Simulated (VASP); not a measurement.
An input for Quantum ESPRESSO's pw.x (written as the equivalent of a VASP run, and not itself run):

```
&CONTROL
  calculation = 'scf'
  pseudo_dir = './pseudo'
  outdir = './out'
  tprnfor = .true.
  tstress = .true.
/
&SYSTEM
  ibrav = 0
  nat = 2
  ntyp = 2
  ecutwfc = 84
  occupations = 'smearing'
  smearing = 'gaussian'
  degauss = 0.003675
  input_dft = 'pbe'
/
&ELECTRONS
  conv_thr = 7.3e-09
  electron_maxstep = 100
/
ATOMIC_SPECIES
  K 39.098 K.upf
  F 18.998 F.upf
CELL_PARAMETERS angstrom
     0.0000000    2.7374098    2.7103067
     2.7374098    0.0000000    2.7103067
     2.7374098    2.7374098    0.0000000
ATOMIC_POSITIONS crystal
  K    0.0000000  0.0000000  0.0000000
  F    0.5000000  0.5000000  0.5000000
K_POINTS automatic
  8 8 8 0 0 0
```

Question: Translate this input to VASP (INCAR, KPOINTS, POSCAR, choice of POTCAR).

Answer: This is not unique; one that fits is 
**POSCAR**
```
KF
1.0
  0.0000000000   2.7374097574   2.7103066905
  2.7374097574   0.0000000000   2.7103066905
  2.7374097574   2.7374097574   0.0000000000
K F
1 1
direct
  0.0000000000   0.0000000000   0.0000000000
  0.5000000000   0.5000000000   0.5000000000
```

KPOINTS:
```
K-points
0
G
8 8 8
0 0 0
```

### INCAR
```
ALGO = Normal
EDIFF = 1E-7
ENCUT = 600
GGA = PE
ISIF = 2
ISMEAR = 0
LASPH = T
LCHARG = F
LREAL = F
LWAVE = F
NELM = 100
PREC = Accurate
SIGMA = 0.05
SYSTEM = KF
```

POTCAR, in this order: K_sv F (PBE.64 set). Program: vasp_std.

What does not carry over: the potentials are each code's own (VASP's PAW set, PseudoDojo norm-conserving files in pw.x), so ENCUT and ecutwfc are chosen apart and not converted; conv_thr bounds pw.x's estimated SCF error, while EDIFF bounds the energy change between steps.

The compound is KF in the rock salt structure. This cell was strained or had an atom moved on purpose.
